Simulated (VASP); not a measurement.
# LaN (F-43m) in VASP: further runs

Aim: see how the results for LaN move with the level of theory and the settings. Levels: r2SCAN, PBE. Tasks: single point.

All numbers are computed with VASP 6.6.1; they aren't measurements. Logs are shortened: lines on timing, memory, paths and dates and some standing lists are left out, and cuts for length are marked.

**1. The cell of the first run**

The structure is cubic, space group F-43m (No. 216). Conventional cell: a = 5.548 Å, b = 5.548 Å, c = 5.548 Å, α = 90.00°, β = 90.00°, γ = 90.00°. Within 3.2 Å of La (site symmetry -43m) lie 4 N at 2.40 Å. Within 3.2 Å of N (site symmetry -43m) lie 4 La at 2.40 Å.

**2. Single point, r2SCAN (21.35 Å³/atom)**

File POSCAR:

```
LaN
1.0
    0.0000000000      2.7740756084      2.7740756084
    2.7740756084      0.0000000000      2.7740756084
    2.7740756084      2.7740756084      0.0000000000
La N
1 1
Direct
    0.0000000000      0.0000000000      0.0000000000
    0.2500000000      0.2500000000      0.2500000000
```

File INCAR.step1:

```
SYSTEM = LaN
PREC     = Accurate       ! precision mode
ENCUT    = 660            ! plane-wave cutoff, eV
ISMEAR   = 0              ! smearing method
SIGMA    = 0.01           ! smearing width, eV
LREAL    = .FALSE.        ! projectors in reciprocal space
LASPH    = .TRUE.         ! aspherical terms in the spheres
NELM     = 200            ! most SCF steps
NBANDS   = 15             ! bands
GGA      = PE             ! functional
ALGO     = Normal         ! electronic algorithm
EDIFF    = 1E-5           ! SCF threshold, eV
LWAVE    = .TRUE.         ! write WAVECAR
LCHARG   = .FALSE.        ! write CHGCAR
GGA_COMPAT= .FALSE.      
LMAXMIX  = 6              ! l up to which the mixer works
```

File INCAR.step2:

```
SYSTEM = LaN
PREC     = Accurate       ! precision mode
ENCUT    = 660            ! plane-wave cutoff, eV
EDIFF    = 1E-6           ! SCF threshold, eV
ISMEAR   = 0              ! smearing method
SIGMA    = 0.01           ! smearing width, eV
LREAL    = .FALSE.        ! projectors in reciprocal space
LASPH    = .TRUE.         ! aspherical terms in the spheres
NELM     = 200            ! most SCF steps
ALGO     = Normal         ! electronic algorithm
ISIF     = 2              ! what is computed and relaxed
LWAVE    = .FALSE.        ! write WAVECAR
LCHARG   = .FALSE.        ! write CHGCAR
METAGGA  = R2SCAN         ! meta-GGA
LMIXTAU  = .TRUE.       
NBANDS   = 15             ! bands
ISTART   = 1            
GGA_COMPAT= .FALSE.      
LMAXMIX  = 6              ! l up to which the mixer works
```

File KPOINTS:

```
regular mesh
0
G
  6 6 6
  0 0 0
```

Potentials or basis: VASP PAW PBE potentials, release 64 (La, N).

Started as:

```
$ cat potpaw_PBE.64/La/POTCAR potpaw_PBE.64/N/POTCAR > POTCAR
$ cp INCAR.step1 INCAR
$ mpirun -np 1 vasp_std > vasp.out
$ cp INCAR.step2 INCAR
$ mpirun -np 1 vasp_std > vasp.out
```

OUTCAR:

```text
SYSTEM = LaN
   PREC = Accurate
   ENCUT = 660
   EDIFF = 1E-6
   ISMEAR = 0
   LREAL = .FALSE.
   LASPH = .TRUE.
   NELM = 200
   ISIF = 2
   METAGGA = R2SCAN
   ISTART = 1

 ion  position               nearest neighbor table
   1  0.000  0.000  0.000-   2 2.40   2 2.40   2 2.40   2 2.40
   2  0.250  0.250  0.250-   1 2.40   1 2.40   1 2.40   1 2.40

  LATTYP: Found a face centered cubic cell.
 ALAT       =     5.5481512168

  Lattice vectors:

 A1 = (   0.0000000000,   2.7740756084,   2.7740756084)
 A2 = (   2.7740756084,   0.0000000000,   2.7740756084)
 A3 = (   2.7740756084,   2.7740756084,   0.0000000000)

Analysis of symmetry for initial positions (statically):
=====================================================================
 Subroutine PRICEL returns:
 Original cell was already a primitive cell.

 Routine SETGRP: Setting up the symmetry group for a
 face centered cubic supercell.

 Subroutine GETGRP returns: Found 24 space group operations
 (whereof 24 operations were pure point group operations)
 out of a pool of 48 trial point group operations.

The static configuration has the point symmetry T_d .

Analysis of symmetry for dynamics (positions and initial velocities):
=====================================================================
 Subroutine PRICEL returns:
 Original cell was already a primitive cell.

 Routine SETGRP: Setting up the symmetry group for a
 face centered cubic supercell.

 Subroutine GETGRP returns: Found 24 space group operations
 (whereof 24 operations were pure point group operations)
 out of a pool of 48 trial point group operations.

The dynamic configuration has the point symmetry T_d .

 Subroutine INISYM returns: Found 24 space group operations
 (whereof 24 operations are pure point group operations),
 and found     1 'primitive' translations

----------------------------------------------------------------------------------------

                                     Primitive cell

  volume of cell :      42.6958

  direct lattice vectors                    reciprocal lattice vectors
     0.000000000  2.774075608  2.774075608    -0.180240221  0.180240221  0.180240221
     2.774075608  0.000000000  2.774075608     0.180240221 -0.180240221  0.180240221
     2.774075608  2.774075608  0.000000000     0.180240221  0.180240221 -0.180240221

  length of vectors
     3.923135348  3.923135348  3.923135348     0.312185220  0.312185220  0.312185220

  position of ions in fractional coordinates (direct lattice)
     0.000000000  0.000000000  0.000000000
     0.250000000  0.250000000  0.250000000

  ion indices of the primitive-cell ions
   primitive index   ion index
                 1           1
                 2           2

----------------------------------------------------------------------------------------

 KPOINTS: regular mesh

Automatic generation of k-mesh.
 Grid dimensions read from file:
 generate k-points for:    6    6    6

 Generating k-lattice:

  Cartesian coordinates                     Fractional coordinates (reciprocal lattice)
    -0.030040037  0.030040037  0.030040037     0.166666667  0.000000000  0.000000000
     0.030040037 -0.030040037  0.030040037     0.000000000  0.166666667  0.000000000
     0.030040037  0.030040037 -0.030040037     0.000000000  0.000000000  0.166666667

  Length of vectors
     0.052030870  0.052030870  0.052030870

  Shift w.r.t. Gamma in fractional coordinates (k-lattice)
     0.000000000  0.000000000  0.000000000

 Subroutine IBZKPT returns following result:
 ===========================================

 Found     16 irreducible k-points:

 Following reciprocal coordinates:
            Coordinates               Weight
  0.000000  0.000000  0.000000      1.000000
  0.166667  0.000000  0.000000      8.000000
  0.333333  0.000000  0.000000      8.000000
  0.500000  0.000000  0.000000      4.000000
  0.166667  0.166667  0.000000      6.000000
  0.333333  0.166667  0.000000     24.000000
[... 8 lines left out ...]
 -0.333333  0.333333  0.166667     24.000000
 -0.333333  0.500000  0.166667     12.000000
   k-points           NKPTS =     16   k-points in BZ     NKDIM =     16   number of bands    NBANDS=     15
   number of dos      NEDOS =    301   number of ions     NIONS =      2
   total plane-waves  NPLWV =  46656
   dimension x,y,z NGX =    36 NGY =   36 NGZ =   36
   dimension x,y,z NGXF=    72 NGYF=   72 NGZF=   72
   ions per type =               1   1
   NGX,Y,Z   is equivalent  to a cutoff of  15.26, 15.26, 15.26 a.u.
   NGXF,Y,Z  is equivalent  to a cutoff of  30.51, 30.51, 30.51 a.u.
 SYSTEM =  LaN
   PREC   = accura    normal or accurate (medium, high low for compatibility)
   ISTART =      1    job   : 0-new  1-cont  2-samecut
   ICHARG =      0    charge: 1-file 2-atom 10-const
   ISPIN  =      1    spin polarized calculation?
   LNONCOLLINEAR =      F non collinear calculations
   LSORBIT =      F    spin-orbit coupling
   LASPH  =      T    aspherical Exc in radial PAW
   ENCUT  =  660.0 eV  48.51 Ry    6.96 a.u.   8.22  8.22  8.22*2*pi/ulx,y,z
   NELM   =    200;   NELMIN=  2; NELMDL=  0     # of ELM steps
   EDIFF  = 0.1E-05   stopping-criterion for ELM
   LREAL  =      F    real-space projection
   EDIFFG = 0.1E-04   stopping-criterion for IOM
   NSW    =      0    number of steps for IOM
   IBRION =     -1    ionic relax: 0-MD 1-quasi-New 2-CG
   NFREE  =      0    steps in history (QN), initial steepest desc. (CG)
   ISIF   =      2    stress and relaxation
   ISYM   =      2    0-nonsym 1-usesym 2-fastsym
   POTIM  = 0.5000    time-step for ionic-motion
   TEBEG  =    0.0;   TEEND  =   0.0 temperature during run
   PSTRESS=    0.0 pullay stress
   NELECT =      16.0000    total number of electrons
   NUPDOWN=      -1.0000    fix difference up-down
   EMIN   =  10.00;   EMAX   =-10.00  energy-range for DOS
   EFERMI =   0.00;   METHOD = LEGACY
   ISMEAR =     0;   SIGMA  =   0.01  broadening in eV -4-tet -1-fermi 0-gaus
   EFERMI_NEDOS =   21; number of points for ismear=-14 and -15
   IALGO  =     38    algorithm
   IMIX   =      4    mixing-type and parameters
     AMIX     =   0.40;   BMIX     =  1.00
     AMIX_MAG =   1.60;   BMIX_MAG =  1.00
  volume/ion in A,a.u.               =      21.35       144.06
  Fermi-wavevector in a.u.,A,eV,Ry     =   1.180284  2.230413 18.953874  1.393070
  Thomas-Fermi vector in A             =   2.316579
   LORBIT       =      0    0 simple, 1 ext, 2 COOP (PROOUT), +10 PAW based schemes
   METAGGA = R2SCAN    functional components
   LHFCALC =     F    Hartree Fock is set to
   AEXX    =    0.0000 exact exchange contribution
   IVDW    =     0    specifies the selected vdW correction
   LEPSILON=     F    determine dielectric tensor
   LRPA    =     F    only Hartree local field effects (RPA)
 non-spin polarized calculation
 Gauss-broadening in eV      SIGMA  =   0.01
  energy-cutoff  :      660.00
  volume of cell :       42.70
 maximum number of plane-waves:      1676
 NGX is ok and might be reduce to    36
   NGX = 17   NGY = 17   NGZ = 17

 number of electron      16.0000000 magnetization

 Free energy of the ion-electron system (eV)
  ---------------------------------------------------
  ext. energy  EPLUGINS =         0.00000000
  ---------------------------------------------------
  free energy    TOTEN  =       -41.84600267 eV

  energy without entropy =      -41.84600267  energy(sigma->0) =      -41.84600267

 E-fermi :   6.3209     XC(G=0): -10.2857

 val. band max:        6.2579207427   @ k =   0.5000   0.5000   0.0000
 cond. band min:       7.8067496141   @ k =   0.0000   0.0000   0.0000
 fundamental gap:      1.5488288714
 Fermi energy:         6.3208536821

 k-point     1 :       0.0000    0.0000    0.0000
  band No.  band energies     occupation
      1     -25.5565      2.00000
      2      -8.4285      2.00000
      3      -8.4285      2.00000
      4      -8.4285      2.00000
      5      -6.1724      2.00000
      6       4.1165      2.00000
      7       4.1165      2.00000
      8       4.1166      2.00000
      9       7.8067      0.00000
     10      10.6767      0.00000
     11      10.6767      0.00000
     12      10.6767      0.00000
     13      11.3900      0.00000
     14      11.3900      0.00000
     15      11.3900      0.00000

 k-point     2 :       0.1667    0.0000    0.0000
  band No.  band energies     occupation
      1     -25.5139      2.00000
      2      -9.1630      2.00000
      3      -8.4795      2.00000
      4      -8.4795      2.00000
      5      -5.5879      2.00000
      6       4.1843      2.00000
      7       4.3044      2.00000
      8       4.3044      2.00000
      9       8.5788      0.00000
     10      10.5184      0.00000
     11      10.5184      0.00000
     12      10.6026      0.00000
     13      11.2546      0.00000
     14      11.2546      0.00000
     15      11.3943      0.00000

 k-point     3 :       0.3333    0.0000    0.0000
  band No.  band energies     occupation
      1     -25.4266      2.00000
      2     -10.1319      2.00000
      3      -8.5783      2.00000
      4      -8.5783      2.00000
      5      -4.9934      2.00000
      6       4.6282      2.00000
      7       4.6282      2.00000
      8       4.9337      2.00000
      9       9.2376      0.00000
     10      10.4646      0.00000
     11      10.4646      0.00000
     12      10.6441      0.00000
     13      11.2177      0.00000
     14      11.2177      0.00000
     15      11.4029      0.00000

 k-point     4 :       0.5000    0.0000    0.0000
  band No.  band energies     occupation
      1     -25.3819      2.00000
      2     -10.5160      2.00000
      3      -8.6263      2.00000
      4      -8.6263      2.00000
      5      -4.8279      2.00000
      6       4.7560      2.00000
      7       4.7560      2.00000
      8       5.6956      2.00000
      9       9.1849      0.00000
     10      10.5319      0.00000
     11      10.5750      0.00000
     12      10.5750      0.00000
     13      11.2320      0.00000
     14      11.2320      0.00000
     15      11.4073      0.00000
[... 163 lines left out ...]
 k-point    14 :       0.5000    0.3333    0.1667
  band No.  band energies     occupation
      1     -25.3681      2.00000
      2     -10.3323      2.00000
      3      -9.0376      2.00000
      4      -8.7570      2.00000
      5      -4.4642      2.00000
      6       4.2985      2.00000
      7       5.1625      2.00000
      8       5.6211      2.00000
      9       9.1450      0.00000
     10       9.9751      0.00000
     11      10.7624      0.00000
     12      10.9206      0.00000
     13      11.1179      0.00000
     14      11.2928      0.00000
     15      11.4600      0.00000

 k-point    15 :      -0.3333    0.3333    0.1667
  band No.  band energies     occupation
      1     -25.3382      2.00000
      2     -10.4724      2.00000
      3      -9.1905      2.00000
      4      -8.8320      2.00000
      5      -4.2685      2.00000
      6       4.7950      2.00000
      7       5.0153      2.00000
      8       5.9037      2.00000
      9       8.8893      0.00000
     10      10.1491      0.00000
     11      10.7152      0.00000
     12      10.8743      0.00000
     13      11.2011      0.00000
     14      11.2327      0.00000
     15      11.4550      0.00000

 k-point    16 :      -0.3333    0.5000    0.1667
  band No.  band energies     occupation
      1     -25.3235      2.00000
      2     -10.5511      2.00000
      3      -9.1441      2.00000
      4      -8.9546      2.00000
      5      -4.2055      2.00000
      6       4.2604      2.00000
      7       5.6195      2.00000
      8       6.0578      2.00000
      9       8.9072      0.00000
     10      10.0331      0.00000
     11      10.8009      0.00000
     12      10.9371      0.00000
     13      11.1460      0.00000
     14      11.3045      0.00000
     15      11.4416      0.00000

------------------------ aborting loop because EDIFF is reached ----------------------------------------

  FORCE on cell =-STRESS in cart. coord.  units (eV):
  Direction    XX          YY          ZZ          XY          YZ          ZX
  --------------------------------------------------------------------------------------
  -------------------------------------------------------------------------------------
  Total        0.7137249      0.7137249      0.7137249      0.0000000     -0.0000000      0.0000000
  in kB       26.7828359     26.7828359     26.7828359      0.0000000     -0.0000000      0.0000000
  external PRESSURE =      26.7828359 kB  Pullay stress =       0.0000000 kB

 VOLUME and BASIS-vectors are now :
 -----------------------------------------------------------------------------
  energy-cutoff  :      660.00
  volume of cell :       42.70
      direct lattice vectors                 reciprocal lattice vectors
     0.000000000  2.774075608  2.774075608    -0.180240221  0.180240221  0.180240221
     2.774075608  0.000000000  2.774075608     0.180240221 -0.180240221  0.180240221
     2.774075608  2.774075608  0.000000000     0.180240221  0.180240221 -0.180240221

 POSITION                                       TOTAL-FORCE (eV/Angst)
 -----------------------------------------------------------------------------------
      0.00000      0.00000      0.00000         0.000000     -0.000000      0.000000
      1.38704      1.38704      1.38704        -0.000000      0.000000     -0.000000
 -----------------------------------------------------------------------------------
    total drift:                               -0.000000     -0.000000     -0.000000

  FREE ENERGIE OF THE ION-ELECTRON SYSTEM (eV)
  ---------------------------------------------------
  free  energy   TOTEN  =       -41.8460026747 eV

  energy  without entropy=      -41.8460026747  energy(sigma->0) =      -41.84600267
```

Wall time 2.3 min (1 thread of Intel Xeon (Emerald Rapids), shared host); peak memory 0.23 GiB.

Results:

```
Free energy            : -41.8460 eV
Pressure               : 2.7 GPa
Band gap on the k mesh : 1.55 eV (least direct gap 2.56 eV)
```

Caveat: the structure was generated, so it needn't be the stable form of LaN; the PAW data sets were made with another functional, which shifts forces and pressure a little; spin-orbit coupling is left out, which moves the levels of the heavy elements. A k mesh can miss the band edges.

**3. Single point, PBE**

This run uses another cell than the first one, of 22.01 Å³/atom.

File INCAR:

```
  PREC = Accurate
  ENCUT = 600
  EDIFF = 1E-6
  ISMEAR = 0
  SIGMA = 0.01
  LREAL = F
  LASPH = T
  NELM = 200
  ALGO = Normal
  ISIF = 2
  LWAVE = F
  LCHARG = F
  GGA = PE
  NBANDS = 15
  GGA_COMPAT = F
  LMAXMIX = 6
```

File KPOINTS:

```
regular mesh
0
Gamma
  8 8 8
```

File POSCAR:

```
LaN
1.0
    0.0000000000      2.8023844576      2.8023844576
    2.8023844576      0.0000000000      2.8023844576
    2.8023844576      2.8023844576      0.0000000000
La N
1 1
Direct
    0.0000000000      0.0000000000      0.0000000000
    0.2500000000      0.2500000000      0.2500000000
```

Potentials or basis: VASP PAW PBE potentials, release 64 (La, N).

Started as:

```
$ cat potpaw_PBE.64/La/POTCAR potpaw_PBE.64/N/POTCAR > POTCAR
$ mpirun -np 1 vasp_std > vasp.out
```

Wall time 22 s (1 thread of Intel Xeon 8481C, shared host); peak memory 0.2 GiB.

The run converged. Its results:

* Free energy: -15.7609 eV
* Pressure: 0.2 GPa
* Band gap on the k mesh: 1.19 eV (least direct gap 2.25 eV)

Levels at points of the mesh, in eV from the valence-band top:
```tsv
k point	band 5	band 6	band 7	band 8	band 9	band 10	band 11	band 12
(0.00, 0.00, 0.00)	-11.58	-1.94	-1.94	-1.94	1.19	3.84	3.84	3.84
(0.50, 0.00, 0.00)	-10.45	-1.36	-1.36	-0.61	2.59	3.71	3.76	3.76
(0.50, 0.50, 0.00)	-10.06	-2.51	0.00	0.00	2.25	3.34	3.96	4.15
```

Caveat: the structure was generated, so it needn't be the stable form of LaN; spin-orbit coupling is left out, which moves the levels of the heavy elements.

(Part 1 of 2 ends here.)
